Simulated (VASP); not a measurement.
A 71-atom supercell of ZnO (wurtzite) holds N on the O site with a neighbouring Zn vacancy in charge state +1. It is relaxed twice, once without spin polarisation (closed shell, no moment) and once spin-polarised with the total moment held at 2 μB. Open-shell states of zero total moment and higher moments were not tried. All values below come from PBE GGA, VASP's PBE PAW potentials (set 64) (plane waves; VASP). Run with PREC = Normal, LREAL = Auto, ISYM = 0, NELECT = 634.0, EDIFF = 1E-5, 400 eV cut-off, 1×1×1 Γ-centred mesh, Gaussian smearing of 0.050 eV, potentials Zn O N.

The cell is charged, with a uniform compensating background. The supercell is sampled at Γ alone, which is coarse: total energies, pressure and levels can be off, energies of defects by several tenths of an eV.

**Question.** Which of these two states lies lower, and by how much?

**Answer.** The state with 2 μB lies lower, by 0.24 eV.

The cell is a supercell with a defect, built from ZnO (wurtzite).
